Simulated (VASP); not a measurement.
Set up this calculation in VASP 6.6.1, as the native input.

| Quantity | Value |
| --- | --- |
| Task | single point |
| Functional | PBE |
| Potentials or basis | VASP PAW PBE potentials, release 64 (Ra_sv, S) |
| Cutoff | 520 eV |
| k mesh | 6 × 6 × 4 |
| Occupations | gaussian, width 0.05 eV |
| Spin | no spin polarisation |
| Dipole correction | no |
| Further INCAR settings | ALGO = Normal; EDIFF = 1e-06; NBANDS = 15 |

The structure of RaS lies in POSCAR:

```
RaS
1.0
    4.7110767075      0.0000000000      0.0000000000
   -2.3555383537      4.0799121079      0.0000000000
    0.0000000000      0.0000000000      4.5977774604
Ra S
1 1
Direct
    0.0000000000      0.0000000000      0.0000000000
    0.6666666667      0.3333333333      0.5000000000
```

The cell comes from a database or a generator and needn't be the stable form of this composition.

One way to write it, as run:

INCAR

```
SYSTEM = RaS
ALGO = Normal
EDIFF = 1E-6
ENCUT = 520
GGA = PE
ISIF = 2
ISMEAR = 0
LASPH = .True.
LCHARG = .False.
LREAL = .False.
LWAVE = .False.
NBANDS = 15
NELM = 100
PREC = Accurate
SIGMA = 0.05
```

KPOINTS

```
k-points
0
Gamma
  6 6 4
  0 0 0
```

Potentials or basis: VASP PAW PBE potentials, release 64 (Ra_sv, S).

Launch:

```sh
$ cat potpaw_PBE.64/Ra_sv/POTCAR potpaw_PBE.64/S/POTCAR > POTCAR
$ mpirun -np 1 vasp_std > vasp.out
```

Results of the run:

```
Pressure               : -5.1 GPa
Band gap on the k mesh : 1.54 eV, direct
```

Caveat: spin-orbit coupling is left out, which moves the levels of the heavy elements.

Run time: 19 s on 1 thread of AMD EPYC 9R45 96-Core Processor (Zen 5), on a shared host, peak memory 0.19 GiB.
